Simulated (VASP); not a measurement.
All values below come from r2SCAN meta-GGA, VASP's PBE PAW potentials (set 64) (plane waves; VASP 6.6.1).

A VASP calculation is set up with these files.

### POSCAR
```
MoP
1
    3.2337425720     0.0000000000     0.0000000000
   -1.6168712860     2.8005028818    -0.0000000000
   -0.0000000000    -0.0000000000     3.1806965864
Mo P
1 1
Direct
  0.0000000000   0.0000000000   0.0000000000
  0.3333330000   0.6666670000   0.5000000000
```

**KPOINTS**
```
Automatic
0
gamma
12 12 10
```

### INCAR
```
SYSTEM = MoP
PREC = Accurate; ENCUT = 400; LREAL = .False.
LASPH = .True.
EDIFF = 1E-8; NELM = 100; ALGO = Normal
LMAXMIX = 4; LMIXTAU = .True.
ISMEAR = 1; SIGMA = 0.1
METAGGA = R2SCAN
IBRION = 1; NSW = 30; ISIF = 2
EDIFFG = -0.001
LWAVE = .False.; LCHARG = .False.
```

POTCAR, in this order: Mo_sv P (PBE.64 set). Program: vasp_std.

Q: What will the output report for the number of irreducible k-points (NKPTS), largest plane-wave count, number of space-group operations, FFT grid (NGX, NGY, NGZ)?

A: 
* **number of irreducible k-points (NKPTS)**: 114
* **largest plane-wave count**: 537
* **number of space-group operations**: 12
* **FFT grid (NGX, NGY, NGZ)**: 24 × 24 × 24

The structure comes from a computed database's MoP entry (P-6m2); how it stands against other phases isn't given here. It was relaxed first. The start is the result of an earlier pass. The electron count is odd and the run is not spin-polarised, which forces a metal.
